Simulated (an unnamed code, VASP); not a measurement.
## Te2Mo (2H-MoTe2 bilayer, AA): VASP beside the unnamed code

Wanted: the spread between two codes on one cell, functional and k mesh. The cell is taken from a series of runs on this material, whose earlier steps may have relaxed, scaled, displaced or heated it; both programs get it as it stands.

Program: the unnamed code. Level of theory: plane waves, with VASP 6.6.1 beside it; PBE with D4 and PBE, spin-orbit coupling. Results are calculated unless marked as measured.

### 1. The starting structure

The cell holds 6 atoms: 4 Te and 2 Mo. Cell: a = 3.501 Å, b = 3.501 Å, c = 29.278 Å, α = 90.0°, β = 90.0°, γ = 120.0°. Vacuum lies along c.

### 2. The unnamed code: single point, PBE with D4

The unnamed code runs on its default PAW (the set named soft_2) files.

A single point takes one fixed geometry, so differences don't come from the geometry; what else differs is listed under the comparison.

Contents of input.yaml:

```yaml
crystal:
  lattice:
    - [3.5008014324, 0.0, 0.0]
    - [-1.7504007162, 3.0317829741, 0.0]
    - [0.0, 0.0, 29.2780981932]
  atoms:
    - { symbol: Te, position: [0.3333333333, 0.6666666667, 0.3073970154] }
    - { symbol: Mo, position: [0.0, 0.0, 0.3694005693] }
    - { symbol: Te, position: [0.3333333333, 0.6666666667, 0.4314459457] }
    - { symbol: Te, position: [0.3333333333, 0.6666666667, 0.5685540543] }
    - { symbol: Mo, position: [0.0, 0.0, 0.6305994307] }
    - { symbol: Te, position: [0.3333333333, 0.6666666667, 0.6926029846] }
kpoints:
  mp_grid: { grid: [18, 18, 1] }
  band_path:
    path: [[0, 0, 0], [0.5, 0, 0], [0.33333333, 0.33333333, 0], [0, 0, 0]]
    npoints: 16
hamiltonian:
  xc: pbe
  dispersion: d4
scf:
  occupations: { method: fermi_dirac, width: 0.05 }
  convergence: { dr2_threshold: 1.0e-10 }
efield:
  axis: 3
  dipole_correction: true
  ramp_position: 0.97
  ramp_width: 0.06
  amplitude: 0
output:
  dos: { projected: true, e_range: [-6, 5] }
  bader: true
  write_potential: true
  write_density: true
  volumetric_format: npy
  elf: true
```

Command:

```bash
$ dft run input.yaml --threads 4 --pin off --max-ram 6144MiB --backend cpu --events-out ev --progress --plain --runs-dir out
```

Numbers of over 12 decimals in the logs are rounded to 6 here.

Log:

```text
Engine: dft, x86_64-unknown-linux-gnu
Pseudopotentials: kind: paw
Pseudopotential: Te, paw, valence charge 16, recommended cutoff 420 eV (normal), Te.paw
Pseudopotential: Mo, paw, valence charge 14, recommended cutoff 420 eV (normal), Mo.paw
Functional definition: PBE
  parameter kappa = 0.804
  parameter beta = 0.066725
  exchange = pbe_x(kappa = kappa, mu = beta*pi^2/3)
  correlation = pbe_c(beta = beta)
Crystal: 6 atoms, lattice volume = 310.748 Å³
Basis set: ecut = 420 eV, 6007 PW (Γ)
Bands: 56, of which v1, the nominal top of the filled ones, is band 46 counted from 1 (45 counted from 0)
Symmetry: 6 space group operations
k-points: 37 of 324 (time reversal used)
Non-local potential: Te, projectors of the file, l = 0: 2, l = 1: 2, l = 2: 2, l = 3: 2
Non-local potential: Mo, projectors of the file, l = 0: 3, l = 1: 2, l = 2: 2, l = 3: 1
PAW form: soft (Blöchl's): semilocal exchange-correlation on the pseudo side does not see the compensation charge
PAW one-centre angular grid: Te, 590 points (default); XC on 64 Gauss nodes
PAW one-centre angular grid: Mo, 590 points (default); XC on 64 Gauss nodes
Initial density: superposition of atomic densities (neutral atoms: chi_scale 0, normalization atom), corrected by the library's trained network
Initial wavefunctions: pseudopotential atomic-orbital guess
Functional: x = pbe(κ = 0.804, μ = 0.219515), c = pbe(β = 0.066725)
SCF iter   1: F=—  HF=-37836.254690 eV  |F-HF|=—  |Δ(HF+E_count)|=         —  Δρ=3.48e-3  dr2=1.18e-1  ethr=1.77e-3  p=0.000 e·Å  D=1.08e-13 V/Å  ΔV_dip=-0.00 eV  dr2_dipole=3.67e-8  V_vac-E_F(+/−)=4.33/4.33 eV  ⟨swp⟩=11.3  Hψ=9422  notcnv=0  defer=4
efield: sawtooth ramp at fractional position 0.9700 (set: `efield.ramp_position`, or a place that a band, a saddle search or an elastic batch's reference lends), width 0.0600; the density the first Hamiltonian is built on has a dipole p = 0.000 e·Å; the dipole correction subtracts the counter field D = 1.08e-13 V/Å, which shifts the + side's vacuum level by -0.00 eV against the − side's; the planar-averaged density in the ramp window peaks in size at 1.8e-5 e/Å³
preconditioner: auto → Resta (q_TF=auto, 2.227 Å⁻¹)  ε∞=4.0  [insulator: Δε(μ)=1.080 eV  Ē_g=7.307 eV  σ=0.050 eV  W_gap=1.00  n_scr=62 (ndim 8)  ℏωp=12.6 eV  f_vac=0.502  D(μ)=0.00/eV (n_scr^D=0)  ε∞_Penn≈4.0  vacuum switching on, ρ_ref=3.9e-3 e/Å³]
SCF iter   2: F=—  HF=-37836.259753 eV  |F-HF|=—  |Δ(HF+E_count)|=   5.06e-3  Δρ=2.26e-3  dr2=7.30e-2  ethr=1.28e-4  p=-0.000 e·Å  D=-2.89e-5 V/Å  ΔV_dip=0.00 eV  dr2_dipole=8.22e-8  V_vac-E_F(+/−)=4.45/4.45 eV  ⟨swp⟩=3.0  Hψ=3297  notcnv=0  defer=66
SCF iter   3: F=—  HF=-37836.255735 eV  |F-HF|=—  |Δ(HF+E_count)|=   4.02e-3  Δρ=1.48e-3  dr2=4.29e-3  ethr=7.94e-5  p=-0.000 e·Å  D=-5.90e-6 V/Å  ΔV_dip=0.00 eV  dr2_dipole=1.50e-9  V_vac-E_F(+/−)=4.36/4.36 eV  ⟨swp⟩=2.0  Hψ=2541  notcnv=0  defer=66
SCF iter   4: F=—  HF=-37836.258442 eV  |F-HF|=—  |Δ(HF+E_count)|=   2.71e-3  Δρ=2.36e-4  dr2=4.42e-4  ethr=4.66e-6  p=-0.000 e·Å  D=-1.63e-5 V/Å  ΔV_dip=0.00 eV  dr2_dipole=8.43e-8  V_vac-E_F(+/−)=4.30/4.30 eV  ⟨swp⟩=2.2  Hψ=2760  notcnv=0  defer=66
SCF iter   5: F=—  HF=-37836.258456 eV  |F-HF|=—  |Δ(HF+E_count)|=   1.41e-5  Δρ=1.57e-4  dr2=1.88e-4  ethr=4.81e-7  p=0.000 e·Å  D=1.73e-5 V/Å  ΔV_dip=-0.00 eV  dr2_dipole=4.31e-8  V_vac-E_F(+/−)=4.31/4.31 eV  ⟨swp⟩=2.1  Hψ=2521  notcnv=0  defer=66
SCF iter   6: F=—  HF=-37836.258458 eV  |F-HF|=—  |Δ(HF+E_count)|=   1.33e-6  Δρ=4.84e-5  dr2=1.54e-5  ethr=2.04e-7  p=0.000 e·Å  D=3.55e-6 V/Å  ΔV_dip=-0.00 eV  dr2_dipole=1.78e-9  V_vac-E_F(+/−)=4.30/4.31 eV  ⟨swp⟩=2.0  Hψ=2253  notcnv=0  defer=66
SCF iter   7: F=—  HF=-37836.258464 eV  |F-HF|=—  |Δ(HF+E_count)|=   6.43e-6  Δρ=2.18e-5  dr2=3.82e-6  ethr=1.67e-8  p=-0.000 e·Å  D=-3.60e-6 V/Å  ΔV_dip=0.00 eV  dr2_dipole=1.80e-9  V_vac-E_F(+/−)=4.30/4.30 eV  ⟨swp⟩=2.0  Hψ=2660  notcnv=0  defer=66
SCF iter   8: F=—  HF=-37836.258411 eV  |F-HF|=—  |Δ(HF+E_count)|=   5.28e-5  Δρ=6.24e-6  dr2=3.82e-7  ethr=4.16e-9  p=0.000 e·Å  D=1.28e-5 V/Å  ΔV_dip=-0.00 eV  dr2_dipole=3.29e-8  V_vac-E_F(+/−)=4.30/4.30 eV  ⟨swp⟩=2.0  Hψ=2665  notcnv=0  defer=66
SCF iter   9: F=—  HF=-37836.258412 eV  |F-HF|=—  |Δ(HF+E_count)|=   2.81e-7  Δρ=4.34e-6  dr2=4.28e-7  ethr=4.16e-10  p=-0.000 e·Å  D=-3.15e-5 V/Å  ΔV_dip=0.00 eV  dr2_dipole=1.85e-7  V_vac-E_F(+/−)=4.30/4.30 eV  ⟨swp⟩=2.3  Hψ=2686  notcnv=0  defer=66
SCF iter  10: F=—  HF=-37836.258412 eV  |F-HF|=—  |Δ(HF+E_count)|=   3.10e-8  Δρ=1.04e-6  dr2=4.13e-9  ethr=4.16e-10  p=0.000 e·Å  D=1.80e-7 V/Å  ΔV_dip=-0.00 eV  dr2_dipole=5.26e-11  V_vac-E_F(+/−)=4.30/4.30 eV  ⟨swp⟩=2.0  Hψ=2263  notcnv=0  defer=66
SCF iter  11: F=—  HF=-37836.258412 eV  |F-HF|=—  |Δ(HF+E_count)|=   1.27e-8  Δρ=4.14e-7  dr2=1.87e-9  ethr=4.49e-12  p=-0.000 e·Å  D=-1.36e-7 V/Å  ΔV_dip=0.00 eV  dr2_dipole=4.40e-14  V_vac-E_F(+/−)=4.30/4.30 eV  ⟨swp⟩=3.3  Hψ=3540  notcnv=0  defer=66
SCF iter  12: F=—  HF=-37836.258412 eV  |F-HF|=—  |Δ(HF+E_count)|=   1.24e-9  Δρ=4.00e-7  dr2=2.78e-9  ethr=2.03e-12  p=-0.000 e·Å  D=-6.95e-7 V/Å  ΔV_dip=0.00 eV  dr2_dipole=9.25e-11  V_vac-E_F(+/−)=4.30/4.30 eV  ⟨swp⟩=2.2  Hψ=2650  notcnv=0  defer=66
SCF iter  13: F=—  HF=-37836.258412 eV  |F-HF|=—  |Δ(HF+E_count)|=  1.38e-10  Δρ=1.67e-7  dr2=4.74e-10  ethr=2.03e-12  p=-0.000 e·Å  D=-2.08e-7 V/Å  ΔV_dip=0.00 eV  dr2_dipole=1.06e-11  V_vac-E_F(+/−)=4.30/4.30 eV  ⟨swp⟩=1.8  Hψ=2221  notcnv=0  defer=66
SCF iter  14: F=-37836.258412 eV  HF=-37836.258412 eV  |F-HF|=1.02e-10  |Δ(HF+E_count)|=  4.37e-11  Δρ=8.31e-8  dr2=7.47e-11  ethr=1.00e-12  p=-0.000 e·Å  D=-1.37e-7 V/Å  ΔV_dip=0.00 eV  dr2_dipole=3.69e-12  V_vac-E_F(+/−)=4.30/4.30 eV  ⟨swp⟩=12.0  Hψ=5922  notcnv=0
SCF 1 converged in 14 iterations: F = -37836.258412 eV  dr2 = 7.47e-11
  greatest PAW one-centre occupation: 0.998 electrons in one spin orbital (limit 2), on the Mo atom at site 4 (counted from 0), in its partial waves of l = 0
NSCF: frozen V_eff on 49 k-points
efield: sawtooth ramp at fractional position 0.9700 (kept from the solve that this one continues, or follows in the run), width 0.0600; the density the first Hamiltonian is built on has a dipole p = -0.000 e·Å; the dipole correction subtracts the counter field D = -1.37e-7 V/Å, which shifts the + side's vacuum level by +0.00 eV against the − side's; the planar-averaged density in the ramp window peaks in size at 9.2e-7 e/Å³
WARN: The output density's exchange-correlation potential varies sharply where the density is thin. Do not read a vacuum level from v_tot or v_xc, or from such a field of the output density. On a cell that repeats whose density bears no net charge and no dipole along the vacuum's axis use v_es (v_loc + v_h of the components); under efield.dipole_correction with no amplitude use v_es + v_field, which holds any externa [...]
SCF converged after 14 iterations
Free energy (F): -37836.258412 eV
Harris-Foulkes:  -37836.258412 eV  (|F-HF|=1.02e-10)
Internal energy: -37836.258409 eV  (E = F + TS)
E sigma→0 (E₀):  -37836.258410 eV
Entropy (-TS):   -0.000003 eV (-0.001 meV/atom)
Fermi energy:    3.980769 eV
Dipole field:    D = 0.000002 V/Å  (p = 0.000003 e·Å, saw-weighted, corrected)
Work function:   Φ+ = 4.2990 eV   Φ− = 4.2991 eV
Levels:          The Fermi level and band energies are counted from a zero that moves with the ramp; work functions are not
--- Per-component energies (eV) ---
  E_band       = -1958.654966
  E_kinetic    = 1609.309346
  E_local      = -100335.282702  (includes V_loc(G=0)·N_el)
  E_nonlocal   = -952.629499
  E_hartree    = 50203.548781
  E_xc         = -865.672726
  E_vxc        = -876.717811  (∫ρ·V_xc dr)
  E_paw        = -25053.954622  (= ΣΔE_a)
  E_vpaw       = -1810.431254  (= ΣTr[D̂ρ^β])
  E_aug_tail   = -0.000639  (compensation charges beyond the density's cutoff)
  E_efield     = 0.000000  (sawtooth field / dipole correction)
  E_vefield    = 0.000000  (∫n·V_field dr)
  E_ewald      = 37561.304708
  E_disp       = -2.881058  (pairwise vdW)
  E_smearing   = -0.000003  (= −TS)
  E_closure    = 0.000000  (closes the sum)
  Σ components = -37836.258412   (vs F -37836.258412, Δ=0.00e0)
--- Band table (eV; the first three rows and the last of 37) ---
  k-point 0: bands = [... 42 lower, 2.6330, 2.6330, 2.7407, 3.1467, 6.6189, 6.6189, 6.6818, 6.6818, ... 6 higher]
  k-point 1: bands = [... 42 lower, 2.6026, 2.6939, 2.7694, 3.1580, 6.4027, 6.4765, 6.5960, 6.6492, ... 6 higher]
  k-point 2: bands = [... 42 lower, 2.5380, 2.7556, 2.7967, 3.1649, 5.9084, 6.0243, 6.0295, 6.1772, ... 6 higher]
  k-point 36: bands = [... 42 lower, 1.4650, 1.8391, 3.4187, 3.4722, 4.6352, 4.6519, 5.1261, 5.3701, ... 6 higher]
--- Bader charges: 6 sites ---
  site symbol  charge [e]  shift [e]
     0     Te     -0.2977     0.0003
     1     Mo      0.5953     0.0006
     2     Te     -0.2977     0.0003
     3     Te     -0.2976     0.0003
     4     Mo      0.5953     0.0006
     5     Te     -0.2977     0.0003
  estimated error of the sums over rays = 5.6e-4 e
```

Run time: 29 s. Hardware: 4 threads of Intel Xeon Platinum 8488C (Sapphire Rapids), shared host; peak memory 1.2 GiB.

### 3. VASP: single point, PBE with D4

The same cell, functional, mesh and smearing now go to VASP, with its own data sets.

Lines of VASP's logs that name or quote its potential files are left out.

Contents of INCAR:

```
SYSTEM = Te2Mo
PREC = Accurate
ENCUT = 400
EDIFF = 1E-06
NELM = 120
ISMEAR = -1
SIGMA = 0.05
LREAL = .FALSE.
ALGO = Normal
GGA = PE
IVDW = 13
NBANDS = 32
LASPH = .TRUE.
LORBIT = 11
LWAVE = .FALSE.
LCHARG = .FALSE.
ISIF = 2
LDIPOL = .TRUE.
IDIPOL = 3
DIPOL = 0.5 0.5 0.5
LVHAR = .TRUE.
GGA_COMPAT = .FALSE.
EFERMI = MIDGAP
NELMDL = -8
KPAR = 2
```

Contents of POSCAR:

```
Te2Mo
1.0
    3.5008014324      0.0000000000      0.0000000000
   -1.7504007162      3.0317829741      0.0000000000
    0.0000000000      0.0000000000     29.2780981932
Te Mo
4 2
Direct
    0.3333333333      0.6666666667      0.3073970154
    0.3333333333      0.6666666667      0.4314459457
    0.3333333333      0.6666666667      0.5685540543
    0.3333333333      0.6666666667      0.6926029846
    0.0000000000      0.0000000000      0.3694005693
    0.0000000000      0.0000000000      0.6305994307
```

Contents of KPOINTS:

```
Automatic mesh
0
Gamma
18 18 1
0 0 0
```

PAW data sets: Te and Mo_sv (PBE family, release 64).

Command:

```bash
$ mpirun -np 2 vasp_std
```

Log:

```text
[banner, memory and clock lines left out]
running    2 mpi-ranks, on    1 nodes
 distrk:  each k-point on    1 cores,    2 groups
 distr:  one band on    1 cores,    1 groups

 POSCAR found type information on POSCAR TeMo
 POSCAR found :  2 types and       6 ions
 LDA part: xc-table for (Slater+PW92), standard interpolation
 POSCAR, INCAR and KPOINTS ok, starting setup
 FFT: planning ... GRIDC
 FFT: planning ... GRID_SOFT
 FFT: planning ... GRID
 WAVECAR not read
 entering main loop
       N       E                     dE             d eps       ncg     rms          rms(c)
DAV:   1     0.338007165113E+03    0.33801E+03   -0.23280E+04  3080   0.108E+03
DAV:   2    -0.134954445724E+02   -0.35150E+03   -0.34472E+03  3032   0.267E+02
DAV:   3    -0.363611003294E+02   -0.22866E+02   -0.22577E+02  2960   0.604E+01
DAV:   4    -0.372690627597E+02   -0.90796E+00   -0.90292E+00  3464   0.115E+01
DAV:   5    -0.372827182452E+02   -0.13655E-01   -0.13646E-01  3152   0.165E+00
DAV:   6    -0.372831777638E+02   -0.45952E-03   -0.45944E-03  3472   0.249E-01
DAV:   7    -0.372831872273E+02   -0.94635E-05   -0.94612E-05  3096   0.400E-02
DAV:   8    -0.372831875858E+02   -0.35848E-06   -0.35838E-06  2640   0.658E-03    0.217E+01
DAV:   9    -0.364770277817E+02    0.80616E+00   -0.76077E+00  2640   0.140E+01    0.870E+00
DAV:  10    -0.364834247794E+02   -0.63970E-02   -0.82306E+00  2600   0.119E+01    0.655E+00
DAV:  11    -0.359749752198E+02    0.50845E+00   -0.18411E+00  2744   0.631E+00    0.300E+00
DAV:  12    -0.359799921671E+02   -0.50169E-02   -0.37619E-01  3064   0.272E+00    0.140E+00
DAV:  13    -0.359642348185E+02    0.15757E-01   -0.77929E-02  2792   0.140E+00    0.340E-01
DAV:  14    -0.359643022725E+02   -0.67454E-04   -0.48698E-03  3208   0.349E-01    0.215E-01
[...]
DAV:  21    -0.359646028953E+02   -0.30873E-04   -0.21047E-06  2312   0.389E-03    0.103E-02
DAV:  22    -0.359646389102E+02   -0.36015E-04   -0.18746E-06  1912   0.368E-03    0.366E-03
DAV:  23    -0.359646564069E+02   -0.17497E-04   -0.81019E-07  1904   0.260E-03    0.121E-03
DAV:  24    -0.359646611943E+02   -0.47874E-05   -0.27114E-07  1720   0.153E-03    0.169E-03
DAV:  25    -0.359646644104E+02   -0.32161E-05   -0.35011E-07  1792   0.117E-03    0.891E-04
DAV:  26    -0.359646665766E+02   -0.21662E-05   -0.62505E-08  1480   0.784E-04    0.432E-04
DAV:  27    -0.359646686355E+02   -0.20589E-05   -0.62965E-08  1472   0.654E-04    0.857E-04
DAV:  28    -0.359646694892E+02   -0.85372E-06   -0.25260E-08  1392   0.451E-04
   1 F= -.38844625E+02 E0= -.38844624E+02  d E =-.297228E-05
```

Parts of OUTCAR (step 3):

```text
ion  position               nearest neighbor table
   1  0.333  0.667  0.307-   5 2.72   5 2.72   5 2.72   2 3.63
   2  0.333  0.667  0.431-   5 2.72   5 2.72   5 2.72   1 3.63
   3  0.333  0.667  0.569-   6 2.72   6 2.72   6 2.72   4 3.63
   4  0.333  0.667  0.693-   6 2.72   6 2.72   6 2.72   3 3.63
   5  0.000  0.000  0.369-   1 2.72   1 2.72   1 2.72   2 2.72   2 2.72   2 2.72
   6  0.000  0.000  0.631-   4 2.72   4 2.72   4 2.72   3 2.72   3 2.72   3 2.72

  LATTYP: Found a hexagonal cell.
 ALAT       =     3.5008014324
 C/A-ratio  =     8.3632558883

 Subroutine GETGRP returns: Found 12 space group operations
 (whereof 12 operations were pure point group operations)

The static configuration has the point symmetry D_3h.

 Found     37 irreducible k-points:

   k-points           NKPTS =     37   k-points in BZ     NKDIM =     37   number of bands    NBANDS=     32

   dimension x,y,z NGX =    24 NGY =   24 NGZ =  192
   dimension x,y,z NGXF=    48 NGYF=   48 NGZF=  384

   ENCUT  =  400.0 eV  29.40 Ry    5.42 a.u.   5.71  5.71 47.75*2*pi/ulx,y,z

   NELECT =      52.0000    total number of electrons

 k-points in reciprocal lattice and weights: Automatic mesh
   0.00000000  0.00000000  0.00000000       0.003
   0.05555556 -0.00000000  0.00000000       0.019
   0.11111111 -0.00000000  0.00000000       0.019
   0.16666667  0.00000000  0.00000000       0.019
   0.22222222  0.00000000  0.00000000       0.019
   0.27777778 -0.00000000  0.00000000       0.019
   0.33333333 -0.00000000  0.00000000       0.019
   0.38888889 -0.00000000  0.00000000       0.019
   0.44444444  0.00000000  0.00000000       0.019
[...]
0.33333333  0.27777778  0.00000000       0.037
   0.33333333  0.33333333  0.00000000       0.006

 dipolmoment           0.000000      0.000000     -0.000000 electrons x Angstroem

 average (electrostatic) potential at core
       1 -92.7920       2 -92.7885       3 -92.7885       4 -92.7920       5 -80.0394
       6 -80.0394

 E-fermi :   1.8894

 k-point     1 :       0.0000    0.0000    0.0000
  band No.  band energies     occupation
    ...
     22       0.5312      2.00000
     23       0.5373      2.00000
     24       0.5373      2.00000
     25       0.6508      2.00000
     26       1.0588      2.00000
     27       4.5342      0.00000
     28       4.5342      0.00000
     29       4.5967      0.00000
     30       4.5967      0.00000
     31       4.8209      0.00000
    ...

 k-point     2 :       0.0556   -0.0000    0.0000
  band No.  band energies     occupation
    ...
     22       0.4777      2.00000
     23       0.5083      2.00000
     24       0.6012      2.00000
     25       0.6793      2.00000
     26       1.0704      2.00000
     27       4.3177      0.00000
     28       4.3909      0.00000
     29       4.5144      0.00000
     30       4.5648      0.00000
     31       4.6197      0.00000
    ...

 k-point     3 :       0.1111   -0.0000    0.0000
  band No.  band energies     occupation
    ...
     22       0.3150      2.00000
     23       0.4465      2.00000
     24       0.6669      2.00000
     25       0.7074      2.00000
     26       1.0783      2.00000
     27       3.8240      0.00000
     28       3.9389      0.00000
     29       3.9437      0.00000
     30       4.0914      0.00000
     31       4.4418      0.00000
    ...

  DFT-D4 for vdW energy calculation

  Edisp (eV):   -2.87996

  Total      -0.19629    -0.19629    -0.11317    -0.00000    -0.00000     0.00000
  in kB      -1.01203    -1.01203    -0.58347    -0.00000    -0.00000     0.00000
  external pressure =       -0.87 kB  Pullay stress =        0.00 kB

  energy-cutoff  :      400.00
  volume of cell :      310.75
      direct lattice vectors                 reciprocal lattice vectors
     3.500801432  0.000000000  0.000000000     0.285648878  0.164919456  0.000000000
    -1.750400716  3.031782974  0.000000000     0.000000000  0.329838913  0.000000000
     0.000000000  0.000000000 29.278098193     0.000000000  0.000000000  0.034155224

 POSITION                                       TOTAL-FORCE (eV/Angst)
 -----------------------------------------------------------------------------------
     -0.00000      2.02119      9.00000         0.000000      0.000000     -0.012095
     -0.00000      2.02119     12.63192        -0.000000     -0.000000      0.002292
     -0.00000      2.02119     16.64618        -0.000000      0.000000     -0.002292
     -0.00000      2.02119     20.27810         0.000000      0.000000      0.012095
      0.00000      0.00000     10.81535         0.000000      0.000000     -0.003443
      0.00000      0.00000     18.46275         0.000000      0.000000      0.003443
 -----------------------------------------------------------------------------------
    total drift:                                0.000001     -0.000000     -0.000000

  FREE ENERGIE OF THE ION-ELECTRON SYSTEM (eV)
  ---------------------------------------------------
  free  energy   TOTEN  =       -38.8446252063 eV

  energy  without entropy=      -38.8446222340  energy(sigma->0) =      -38.84462372

 vacuum level on the upper side and lower side of the slab         6.199         6.199

 total charge
# of ion       s       p       d       tot
------------------------------------------
    1        1.384   1.984   0.062   3.431
    2        1.386   1.985   0.063   3.433
    3        1.386   1.985   0.063   3.433
    4        1.384   1.984   0.062   3.431
    5        2.254   6.149   3.988  12.391
    6        2.254   6.149   3.988  12.391
--------------------------------------------------
tot         10.049  20.236   8.226  38.510

[... 3 further parts left out ...]
```

This run has no spin polarisation, so a moment on Mo, if there is one, isn't seen.

### 4. Comparison

Known differences besides the potentials themselves: the data sets hold 92 valence electrons in the unnamed code (on its default PAW (the set named soft_2) files) and 52 in VASP; the cutoff is 420 eV in the unnamed code and 400 eV in VASP. Total energies have different zeros and are not compared.

The two programs side by side:

| quantity | unnamed code | VASP | difference |
| --- | --- | --- | --- |
| gap on the k mesh (eV) | 1.055 | 1.059 | -0.004 |

A gap on the mesh is an upper bound, since the band edges may lie between its points. Where the cell holds vacuum, a pressure given here is an average over it and none of the material.

(Continued in part 2 of 2.)

[Lines on the potential files, build, host, timing and source positions are cut from VASP's logs without a mark.]

[Logs are printed without paths, hosts, clocks, repeated set-up lines and the standing remarks that a program may print on its own settings, such as how far it seeks lower states.]

[Hosts, paths, dates, database ids (printed as entryN), source tags and the programs' standing remarks are cut or masked in the printed files.]

[VASP runs that did not converge can be left out without a line of their own.]
